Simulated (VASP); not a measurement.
Consider the following.

```
Li2S
1.0
    0.00000     2.85219     2.85219
    2.85219     0.00000     2.85219
    2.85219     2.85219     0.00000
Li S
2 1
Direct
  0.25000   0.25000   0.25000
  0.75000   0.75000   0.75000
  0.00000   0.00000   0.00000
```

Computed with PBE GGA, VASP's PBE PAW potentials (set 64) (plane waves; VASP). Run with 600 eV cut-off, 8×8×8 Γ-centred mesh, Gaussian smearing of 0.050 eV, potentials Li_sv S.

Energy and stress use the plane-wave basis of the starting cell.

Q: The ions, cell shape and volume at an external pressure of 30.0 GPa are relaxed. Give the cell that the relaxation ends in.

A: 
```
Li2S
1.0
    0.00000     2.52650     2.52650
    2.52650     0.00000     2.52650
    2.52650     2.52650     0.00000
Li S
2 1
Direct
  0.25000   0.25000   0.25000
  0.75000   0.75000   0.75000
  0.00000   0.00000   0.00000
```
Space group Fm-3m (225), at a tolerance of 0.03 Å.

Q: How do energy and volume change from the first to the last step?

A: The energy (σ→0) changes by +324.2 meV/atom and the volume by -30.5 %, in 17 ionic steps.

```
step  E(σ→0) (eV)  max force (eV/Å)  pressure (GPa)  volume (Å³)
----  -----------  ----------------  --------------  -----------
1        -11.9960             0.000           -0.09        46.40
2        -10.3898             0.000           44.56        29.50
3        -11.0118             0.000           30.27        32.19
4        -11.0584             0.000           29.17        32.44
5        -11.0575             0.000           29.19        32.44
6        -11.0548             0.000           29.25        32.42
7        -11.0548             0.000           29.25        32.42
8        -11.0547             0.000           29.26        32.42
9        -11.0545             0.000           29.26        32.42
10       -11.0541             0.000           29.27        32.42
11       -11.0534             0.000           29.29        32.42
12       -11.0519             0.000           29.32        32.41
13       -11.0489             0.000           29.39        32.39
14       -11.0429             0.000           29.54        32.36
15       -11.0309             0.000           29.82        32.30
16       -11.0065             0.000           30.39        32.17
17       -11.0232             0.000           30.00        32.25
```

The compound is Li2S in the antifluorite structure. This run relaxes it under an external pressure of 30 GPa. Symmetry was kept, so distortions that lower it aren't found. Nor are other phases: Li2S goes over to the anticotunnite structure well below this pressure, so the compressed antifluorite cell is metastable at best.
